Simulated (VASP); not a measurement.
Output of a VASP run:

**OUTCAR**
```
 ion  position               nearest neighbor table
   1  0.500  0.000  0.000-  33 1.53  46 1.57  54 1.57  62 1.57
   2  0.746  0.256  0.003-  55 1.54  34 1.55  33 1.60  44 1.62
   3  0.747  0.997  0.246-  33 1.54  39 1.56  35 1.56  49 1.56
   4  0.000  0.000  0.000-  36 1.57  39 1.57  44 1.57  63 1.57
   5  0.250  0.250  0.000-  36 1.57  54 1.57  60 1.57  37 1.61
   6  0.499  0.498  0.004-  37 1.51  38 1.58  55 1.59  61 1.59
   7  0.750  0.750  0.000-  39 1.57  56 1.57  62 1.57  38 1.61
   8  0.250  0.000  0.250-  40 1.57  36 1.57  46 1.57  57 1.57
   9  0.493  0.255  0.248-  37 1.52  64 1.60  40 1.63  33 1.64
  10  0.749  0.506  0.252-  41 1.53  38 1.54  34 1.55  64 1.56
  11  0.496  0.995  0.499-  40 1.53  59 1.54  49 1.56  42 1.66
  12  0.750  0.246  0.493-  64 1.53  35 1.56  42 1.59  43 1.63
  13  0.750  0.000  0.750-  42 1.53  44 1.57  53 1.57  62 1.57
  14  0.000  0.500  0.000-  45 1.57  56 1.57  60 1.57  34 1.58
  15  0.250  0.750  0.000-  45 1.57  46 1.57  61 1.57  63 1.57
  16  0.000  0.250  0.250-  35 1.56  36 1.57  47 1.57  34 1.61
  17  0.243  0.506  0.256-  45 1.54  47 1.54  48 1.56  37 1.63
  18  0.504  0.748  0.253-  48 1.52  38 1.52  49 1.55  46 1.61
  19  0.000  0.000  0.500-  50 1.57  53 1.57  57 1.57  35 1.59
  20  0.250  0.245  0.501-  40 1.53  50 1.54  51 1.58  47 1.59
  21  0.494  0.501  0.503-  52 1.52  48 1.57  51 1.57  64 1.64
  22  0.752  0.745  0.504-  41 1.54  52 1.55  53 1.56  49 1.61
  23  0.250  0.000  0.750-  50 1.57  54 1.57  59 1.57  63 1.57
  24  0.502  0.246  0.754-  42 1.55  54 1.55  55 1.56  51 1.61
  25  0.756  0.504  0.748-  56 1.54  43 1.56  52 1.62  55 1.62
  26  0.000  0.750  0.250-  39 1.57  45 1.57  57 1.57  41 1.57
  27  0.000  0.500  0.500-  47 1.57  58 1.57  43 1.59  41 1.60
  28  0.250  0.750  0.500-  57 1.57  58 1.57  59 1.57  48 1.60
  29  0.000  0.250  0.750-  43 1.53  44 1.57  50 1.57  60 1.57
  30  0.250  0.500  0.750-  51 1.55  58 1.57  60 1.57  61 1.57
  31  0.500  0.750  0.750-  52 1.57  59 1.57  61 1.57  62 1.57
  32  0.000  0.750  0.750-  53 1.57  56 1.57  58 1.57  63 1.57
  33  0.623  0.119  0.123-   1 1.53   3 1.54   2 1.60   9 1.64
  34  0.869  0.379  0.126-   2 1.55  10 1.55  14 1.58  16 1.61
  35  0.873  0.122  0.368-  12 1.56   3 1.56  16 1.56  19 1.59
  36  0.125  0.125  0.125-   4 1.57   5 1.57   8 1.57  16 1.57
  37  0.378  0.381  0.126-   6 1.51   9 1.52   5 1.61  17 1.63
  38  0.622  0.626  0.131-  18 1.52  10 1.54   6 1.58   7 1.61
  39  0.875  0.875  0.125-   3 1.56   4 1.57   7 1.57  26 1.57
  40  0.372  0.120  0.382-  11 1.53  20 1.53   8 1.57   9 1.63
  41  0.871  0.627  0.374-  10 1.53  22 1.54  26 1.57  27 1.60
  42  0.629  0.127  0.632-  13 1.53  24 1.55  12 1.59  11 1.66
  43  0.878  0.372  0.629-  29 1.53  25 1.56  27 1.59  12 1.63
  44  0.875  0.125  0.875-   4 1.57  13 1.57  29 1.57   2 1.62
  45  0.125  0.625  0.125-  17 1.54  15 1.57  14 1.57  26 1.57
  46  0.375  0.875  0.125-   1 1.57   8 1.57  15 1.57  18 1.61
  47  0.125  0.375  0.375-  17 1.54  16 1.57  27 1.57  20 1.59
  48  0.380  0.628  0.370-  18 1.52  17 1.56  21 1.57  28 1.60
  49  0.625  0.875  0.375-  18 1.55   3 1.56  11 1.56  22 1.61
  50  0.125  0.125  0.625-  20 1.54  19 1.57  23 1.57  29 1.57
  51  0.371  0.374  0.627-  30 1.55  21 1.57  20 1.58  24 1.61
  52  0.619  0.624  0.620-  21 1.52  22 1.55  31 1.57  25 1.62
  53  0.875  0.875  0.625-  22 1.56  19 1.57  13 1.57  32 1.57
  54  0.375  0.125  0.875-  24 1.55   5 1.57  23 1.57   1 1.57
  55  0.625  0.375  0.875-   2 1.54  24 1.56   6 1.59  25 1.62
  56  0.875  0.625  0.875-  25 1.54  14 1.57   7 1.57  32 1.57
  57  0.125  0.875  0.375-   8 1.57  19 1.57  26 1.57  28 1.57
  58  0.125  0.625  0.625-  27 1.57  28 1.57  30 1.57  32 1.57
  59  0.375  0.875  0.625-  11 1.54  23 1.57  28 1.57  31 1.57
  60  0.125  0.375  0.875-   5 1.57  14 1.57  29 1.57  30 1.57
  61  0.375  0.625  0.875-  15 1.57  30 1.57  31 1.57   6 1.59
  62  0.625  0.875  0.875-   1 1.57   7 1.57  13 1.57  31 1.57
  63  0.125  0.875  0.875-   4 1.57  15 1.57  23 1.57  32 1.57
  64  0.631  0.374  0.375-  12 1.53  10 1.56   9 1.60  21 1.64
 Subroutine IBZKPT returns following result:
 Found      1 irreducible k-points:

 Following reciprocal coordinates:
            Coordinates               Weight
  0.000000  0.000000  0.000000      1.000000
   k-points           NKPTS =      1   k-points in BZ     NKDIM =      1   number of bands    NBANDS=    160
   number of dos      NEDOS =    301   number of ions     NIONS =     64
   total plane-waves  NPLWV =  46656
   dimension x,y,z NGX =    36 NGY =   36 NGZ =   36
   dimension x,y,z NGXF=    72 NGYF=   72 NGZF=   72
   ions per type =              32  31   1
   PREC   = normal    normal or accurate (medium, high low for compatibility)
   ISTART =      0    job   : 0-new  1-cont  2-samecut
   ICHARG =      2    charge: 1-file 2-atom 10-const
...
```

### OSZICAR
```
...
       N       E                     dE             d eps       ncg     rms          rms(c)
DAV:   1    -0.560247101657E+03   -0.17040E-02   -0.30540E-01   368   0.154E+00    0.160E-01
RMM:   2    -0.560247129715E+03   -0.28058E-04   -0.57632E-03   320   0.202E-01    0.724E-02
RMM:   3    -0.560247104281E+03    0.25434E-04   -0.72630E-04   322   0.709E-02    0.429E-02
RMM:   4    -0.560247087254E+03    0.17027E-04   -0.19518E-04   318   0.317E-02    0.118E-02
RMM:   5    -0.560247089440E+03   -0.21854E-05   -0.31279E-05   220   0.121E-02
   7 F= -.56024709E+03 E0= -.56024709E+03  d E =-.457788E-01
       N       E                     dE             d eps       ncg     rms          rms(c)
DAV:   1    -0.560259477550E+03   -0.12390E-01   -0.27969E+00   352   0.467E+00    0.475E-01
RMM:   2    -0.560257855541E+03    0.16220E-02   -0.48882E-02   320   0.589E-01    0.200E-01
RMM:   3    -0.560257678047E+03    0.17749E-03   -0.58006E-03   320   0.206E-01    0.126E-01
RMM:   4    -0.560257564669E+03    0.11338E-03   -0.16164E-03   320   0.903E-02    0.418E-02
RMM:   5    -0.560257582402E+03   -0.17733E-04   -0.27879E-04   327   0.353E-02    0.200E-02
RMM:   6    -0.560257584887E+03   -0.24854E-05   -0.43896E-05   231   0.143E-02
   8 F= -.56025758E+03 E0= -.56025758E+03  d E =-.104954E-01
       N       E                     dE             d eps       ncg     rms          rms(c)
DAV:   1    -0.560258280037E+03   -0.69764E-03   -0.10462E-01   368   0.904E-01    0.914E-02
RMM:   2    -0.560258216245E+03    0.63793E-04   -0.18148E-03   320   0.113E-01    0.386E-02
RMM:   3    -0.560258209322E+03    0.69224E-05   -0.21543E-04   320   0.397E-02    0.241E-02
RMM:   4    -0.560258204907E+03    0.44153E-05   -0.60123E-05   275   0.174E-02
   9 F= -.56025820E+03 E0= -.56025820E+03  d E =-.111155E-01
       N       E                     dE             d eps       ncg     rms          rms(c)
DAV:   1    -0.560261059015E+03   -0.28497E-02   -0.65508E-01   352   0.227E+00    0.202E-01
RMM:   2    -0.560261244564E+03   -0.18555E-03   -0.10919E-02   320   0.286E-01    0.920E-02
RMM:   3    -0.560261240689E+03    0.38757E-05   -0.14261E-03   322   0.991E-02    0.578E-02
RMM:   4    -0.560261221868E+03    0.18821E-04   -0.35672E-04   322   0.423E-02    0.189E-02
RMM:   5    -0.560261225767E+03   -0.38996E-05   -0.58004E-05   242   0.166E-02
  10 F= -.56026123E+03 E0= -.56026123E+03  d E =-.302086E-02
       N       E                     dE             d eps       ncg     rms          rms(c)
DAV:   1    -0.560261261445E+03   -0.39578E-04   -0.66380E-03   368   0.229E-01    0.203E-02
RMM:   2    -0.560261262567E+03   -0.11215E-05   -0.10541E-04   320   0.281E-02    0.919E-03
RMM:   3    -0.560261262168E+03    0.39903E-06   -0.12916E-05   191   0.958E-03    0.570E-03
RMM:   4    -0.560261261826E+03    0.34222E-06   -0.28232E-06   189   0.377E-03
  11 F= -.56026126E+03 E0= -.56026126E+03  d E =-.305692E-02
       N       E                     dE             d eps       ncg     rms          rms(c)
DAV:   1    -0.560261776196E+03   -0.51403E-03   -0.13548E-01   344   0.105E+00    0.817E-02
RMM:   2    -0.560261868230E+03   -0.92034E-04   -0.20720E-03   320   0.127E-01    0.418E-02
RMM:   3    -0.560261865581E+03    0.26493E-05   -0.32441E-04   322   0.462E-02    0.201E-02
RMM:   4    -0.560261867460E+03   -0.18790E-05   -0.62485E-05   261   0.178E-02
  12 F= -.56026187E+03 E0= -.56026187E+03  d E =-.605634E-03
```

OUTCAR:
```
------------------------ aborting loop because EDIFF is reached ----------------------------------------
  FORCE on cell =-STRESS in cart. coord.  units (eV):
  Direction    XX          YY          ZZ          XY          YZ          ZX
  --------------------------------------------------------------------------------------
  Total      -18.6060636    -18.7016738    -18.7561425      2.9209975     -2.9908007      2.9551513
  in kB      -78.2620977    -78.6642599    -78.8933698     12.2864994    -12.5801106     12.4301594
  external PRESSURE =     -78.6065758 kB  Pullay stress =       0.0000000 kB
  volume of cell :      380.90
      direct lattice vectors                 reciprocal lattice vectors
     7.248884826  0.000000000  0.000000000     0.137952254  0.000000000  0.000000000
     0.000000000  7.248884826  0.000000000     0.000000000  0.137952254  0.000000000
     0.000000000  0.000000000  7.248884826     0.000000000  0.000000000  0.137952254
 POSITION                                       TOTAL-FORCE (eV/Angst)
 -----------------------------------------------------------------------------------
      3.60936      0.00514      0.00703        -0.000300     -0.007147      0.006631
      5.43018      1.81536      0.00896         0.008369      0.006185     -0.005628
      5.43036      0.00616      1.81815         0.005725     -0.001847     -0.005045
      7.24087      0.00533      0.00752         0.002887     -0.008415     -0.005038
      1.80186      1.81690      0.00373        -0.002071      0.004783      0.001020
      3.62194      3.62412      0.00930        -0.007667     -0.002449     -0.006155
      5.42868      5.44415      0.00355         0.010668     -0.008451      0.008201
      1.80150      0.00142      1.81974         0.000821     -0.006592     -0.011353
      3.58374      1.82122      1.82460         0.013301      0.012115     -0.011084
      5.42484      3.66108      1.82420        -0.003114     -0.006447     -0.009489
      3.62186      0.00602      3.62706        -0.003798      0.000172     -0.009450
      5.42552      1.82044      3.66315        -0.006032      0.008211      0.000490
      5.42910      0.00051      5.44659         0.006799      0.013178     -0.000185
      7.24047      3.63627      0.00674         0.020457      0.005073      0.005464
      1.80369      5.44274      0.00800        -0.011051     -0.008799     -0.006218
      7.23943      1.81529      1.81805         0.012620     -0.001044     -0.004813
      1.80072      3.62051      1.81270         0.011531      0.006048     -0.005726
      3.62552      5.44463      1.81250        -0.011732     -0.016851     -0.003231
      7.24132      0.00381      3.63926         0.012520      0.000997     -0.001119
      1.80110      1.80989      3.62371         0.008236      0.003851     -0.012661
      3.57410      3.67005      3.67216         0.020117     -0.009182     -0.001364
      5.43528      5.44361      3.62275         0.007956      0.000351      0.000914
      1.80405      0.00506      5.44502        -0.010511     -0.005323     -0.000968
      3.62561      1.81005      5.44642         0.002869      0.001911     -0.002483
      5.43510      3.61996      5.44610         0.012712     -0.004635      0.001537
      7.24402      5.44418      1.81929         0.018603      0.001976     -0.005031
      7.23981      3.62400      3.62690         0.001853     -0.001220      0.002083
      1.79684      5.44899      3.64192        -0.009678     -0.001018      0.001486
      7.24472      1.81632      5.44682         0.003083      0.006389     -0.000126
      1.79692      3.63923      5.45233        -0.008312      0.000352     -0.005673
      3.60649      5.44898      5.45218        -0.007521     -0.004027     -0.007708
      7.24038      5.44179      5.44485         0.016581      0.002335      0.003674
      4.53931      0.89029      0.89283        -0.008551     -0.013696     -0.008632
      6.35625      2.70685      0.89231        -0.004417     -0.007821     -0.003773
      6.35712      0.88877      2.70946        -0.016270      0.005702     -0.001212
      0.90584      0.89992      0.90203        -0.000145     -0.000426      0.009974
      2.70184      2.71305      0.89200         0.003074     -0.014867     -0.003870
      4.53312      4.54353      0.89179         0.008001      0.011553     -0.003600
      6.34607      6.34042      0.90206        -0.006864     -0.006862      0.002821
      2.70179      0.88887      2.71543         0.003500      0.000206      0.011202
      6.35734      4.54366      2.71507        -0.013032      0.000259      0.010167
      4.53359      0.88838      4.54628        -0.003196      0.003135     -0.003455
      6.35752      2.71196      4.54655        -0.012327      0.009798     -0.012878
      6.34608      0.89983      6.34267        -0.002569     -0.009487      0.004499
      0.90694      4.52908      0.90200        -0.003258     -0.006095      0.013622
      2.71702      6.33894      0.90249         0.009328      0.002077      0.005107
      0.90285      2.71549      2.71800         0.002194     -0.006204      0.010028
      2.72555      4.51974      2.71143         0.000843      0.004572      0.008185
      4.53019      6.34239      2.71765         0.005342      0.007164      0.015978
      0.90759      0.89935      4.53179        -0.007598      0.007363     -0.006492
      2.72593      2.70898      4.52229        -0.002965      0.003807      0.000355
      4.53632      4.51885      4.52153        -0.005316      0.011904      0.008610
      6.34618      6.33776      4.53131        -0.018637      0.003406     -0.000545
      2.71747      0.90020      6.34090         0.000686      0.001172      0.006526
      4.53046      2.71531      6.34497        -0.010035      0.003568      0.009018
      6.34561      4.52820      6.34074        -0.012265      0.011511      0.000032
...
```
(Selected blocks of OUTCAR.)

**POSCAR**
```
B32CN31
1
    7.2488848260     0.0000000000     0.0000000000
    0.0000000000     7.2488848260     0.0000000000
   -0.0000000000    -0.0000000000     7.2488848260
B N C
32 31 1
Direct
  0.5000000000   0.0000000000   0.0000000000
  0.7460330000   0.2559820000   0.0030820000
  0.7465710000   0.9974420000   0.2456820000
  0.0000000000   0.0000000000   0.0000000000
  0.2500000000   0.2500000000   0.0000000000
  0.4986480000   0.4979940000   0.0043450000
  0.7500000000   0.7500000000   0.0000000000
  0.2500000000   0.0000000000   0.2500000000
  0.4932010000   0.2554560000   0.2479830000
  0.7492730000   0.5056490000   0.2519680000
  0.4961970000   0.9951840000   0.4993580000
  0.7503720000   0.2464720000   0.4934780000
  0.7500000000   0.0000000000   0.7500000000
  0.0000000000   0.5000000000   0.0000000000
  0.2500000000   0.7500000000   0.0000000000
  0.0000000000   0.2500000000   0.2500000000
  0.2434570000   0.5064320000   0.2561950000
  0.5042130000   0.7484360000   0.2529230000
  0.0000000000   0.0000000000   0.5000000000
  0.2495450000   0.2448800000   0.5005840000
  0.4942620000   0.5012110000   0.5031400000
  0.7523070000   0.7452940000   0.5036520000
  0.2500000000   0.0000000000   0.7500000000
  0.5018830000   0.2464450000   0.7538400000
  0.7564690000   0.5037640000   0.7477420000
  0.0000000000   0.7500000000   0.2500000000
  0.0000000000   0.5000000000   0.5000000000
  0.2500000000   0.7500000000   0.5000000000
  0.0000000000   0.2500000000   0.7500000000
  0.2500000000   0.5000000000   0.7500000000
  0.5000000000   0.7500000000   0.7500000000
  0.0000000000   0.7500000000   0.7500000000
  0.6226710000   0.1189140000   0.1234270000
  0.8687330000   0.3794440000   0.1262710000
  0.8729300000   0.1216420000   0.3682380000
  0.1250000000   0.1250000000   0.1250000000
  0.3778830000   0.3812710000   0.1264100000
  0.6222010000   0.6256170000   0.1314050000
  0.8750000000   0.8750000000   0.1250000000
  0.3723030000   0.1200050000   0.3815710000
  0.8714010000   0.6274390000   0.3740210000
  0.6294520000   0.1269080000   0.6318760000
  0.8776370000   0.3721840000   0.6287340000
  0.8750000000   0.1250000000   0.8750000000
  0.1250000000   0.6250000000   0.1250000000
  0.3750000000   0.8750000000   0.1250000000
  0.1250000000   0.3750000000   0.3750000000
  0.3802110000   0.6277880000   0.3705000000
  0.6250000000   0.8750000000   0.3750000000
  0.1250000000   0.1250000000   0.6250000000
  0.3705920000   0.3737590000   0.6271120000
  0.6187480000   0.6244160000   0.6196630000
  0.8750000000   0.8750000000   0.6250000000
  0.3750000000   0.1250000000   0.8750000000
  0.6250000000   0.3750000000   0.8750000000
  0.8750000000   0.6250000000   0.8750000000
  0.1250000000   0.8750000000   0.3750000000
  0.1250000000   0.6250000000   0.6250000000
  0.3750000000   0.8750000000   0.6250000000
  0.1250000000   0.3750000000   0.8750000000
  0.3750000000   0.6250000000   0.8750000000
  0.6250000000   0.8750000000   0.8750000000
  0.1250000000   0.8750000000   0.8750000000
  0.6309060000   0.3736240000   0.3745640000
```

### Question
Reconstruct the remaining input files.

### Answer
Several could match; the one computed here: the input of the run itself, PBE GGA, plane waves, VASP's PBE PAW potentials (set 64).

File KPOINTS:
```
Automatic mesh
0
Gamma
1 1 1
0 0 0
```

INCAR:
```
SYSTEM = B32CN31
PREC = Normal; ENCUT = 400; LREAL = Auto
LASPH = .TRUE.; ISYM = 0; NELECT = 254.0
EDIFF = 1E-5; NELM = 100; NELMIN = 4
ALGO = Fast
ISMEAR = 0; SIGMA = 0.05
GGA = PE
IBRION = 2; NSW = 60; ISIF = 2
EDIFFG = -0.03
LWAVE = .TRUE.; LCHARG = .FALSE.
```

POTCAR, in this order: B N C (PBE.64 set). Program: vasp_gam.

At this cut-off the stress carries a Pulay error, which pulls relaxed volumes low. The cell is charged, with a uniform compensating background. The supercell is sampled at Γ alone, which is coarse: total energies, pressure and levels can be off, energies of defects by several tenths of an eV.

The cell is a supercell with a defect, built from BN (zinc blende): C_N, charge +1. The run is not spin-polarised, so no state with unpaired spins was tried.
